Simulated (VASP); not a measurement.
Method: PBE GGA, VASP's PBE PAW potentials (set 64) (plane waves; VASP).

VASP ran on this input.

File POSCAR:
```
MoS2
1.0
  1.5221943978  -2.6365162840   0.0000000000
  1.5221943978   2.6365162840   0.0000000000
  0.0000000000   0.0000000000  11.1209995775
Mo S
2 4
Cartesian
  1.5221943978   0.8788405190   2.7802498944
  1.5221943978  -0.8788405190   8.3407496831
  1.5221943978   0.8788405190   9.9145156574
  1.5221943978  -0.8788405190   4.3540158687
  1.5221943978  -0.8788405190   1.2064839201
  1.5221943978   0.8788405190   6.7669837088
```

**INCAR**
```
# general
SYSTEM  = MoS2
PREC    = Accurate
ENCUT   = 500   # plane-wave cut-off (eV)
LREAL   = F
LASPH   = T   # aspherical one-centre terms

# electronic loop
EDIFF   = 1E-6
NELM    = 100   # most electronic steps
ALGO    = Normal   # blocked Davidson
LMAXMIX = 4   # l cut-off of mixed one-centre charges

# smearing
ISMEAR  = 0   # Gaussian
SIGMA   = 0.05   # width (eV)

# functional
GGA     = PE

# ions
IBRION  = 2
NSW     = 40
ISIF    = 3
EDIFFG  = -0.02   # ionic stop
PSTRESS = 300   # kbar

# output
LWAVE   = F
LCHARG  = F
```

File KPOINTS:
```
kpoints
0
G
  8 8 2
0 0 0
```

POTCAR, in this order: Mo_sv S (PBE.64 set). Program: vasp_std.

Energy and stress use the plane-wave basis of the starting cell. Without a dispersion term in the relaxation, distances and binding between the weakly bound layers, chains or molecules are unreliable, and so is what depends on them.

**Question.** Predict the energy per atom (σ→0), volume per atom.

**Answer.** 
The energy per atom (σ→0) comes out as -6.970 eV/atom and the volume per atom is 14.07 Å³/atom.

File OSZICAR:
```
...
       N       E                     dE             d eps       ncg     rms          rms(c)
DAV:   1    -0.418190073370E+02    0.50337E-02   -0.85659E-02  1255   0.191E+00    0.300E-01
DAV:   2    -0.418179310751E+02    0.10763E-02   -0.11150E-02  1547   0.614E-01    0.240E-01
DAV:   3    -0.418176192807E+02    0.31179E-03   -0.10697E-03  1422   0.189E-01    0.790E-02
DAV:   4    -0.418175285547E+02    0.90726E-04   -0.41849E-04  1488   0.115E-01    0.456E-02
DAV:   5    -0.418175280842E+02    0.47048E-06   -0.14308E-05  1375   0.218E-02    0.261E-02
DAV:   6    -0.418175278035E+02    0.28064E-06   -0.64770E-06  1276   0.144E-02
   8 F= -.26008021E+02 E0= -.26007676E+02  d E =-.781626E-02
```

The compound is MoS2 in the 2H layered structure. This run relaxes it under an external pressure of 30 GPa. F and E0 in the last line of OSZICAR include the pV term, which the energy per atom in the answer leaves out. Symmetry was kept, so distortions that lower it aren't found.
